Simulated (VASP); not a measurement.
Ir (fcc): one (111) plane of a periodic stack of 9 atoms is slid along ⟨112⟩ by tilting the cell, in parts of the partial Burgers vector. The ends are relaxed; the steps between are rigid, which overstates the barrier. Computed with PBE GGA, VASP's PBE PAW potentials (set 64) (plane waves; VASP). Run with PREC = Normal, LREAL = Auto, 400 eV cut-off, 14×14×2 Γ-centred mesh, first-order Methfessel-Paxton smearing of 0.10 eV, potentials Ir.

Question: Give the fault energy along the slip, the stable stacking-fault energy and the barrier.

Answer: The fault at full slip costs 389 mJ/m², and the rigid barrier is 812 mJ/m², at 0.50 of the slip.
```csv
slip,γ (mJ/m²)
0.000,0
0.125,121
0.250,393
0.375,663
0.500,812
0.625,810
0.750,671
0.875,488
1.000,389
```

Runs of the series that failed, ran out of time, didn't relax or are held back are left out, and so is the opposite way of slip.

The cell is a supercell, built from Ir (fcc). VASP warned that the highest band is occupied, so more bands are needed.
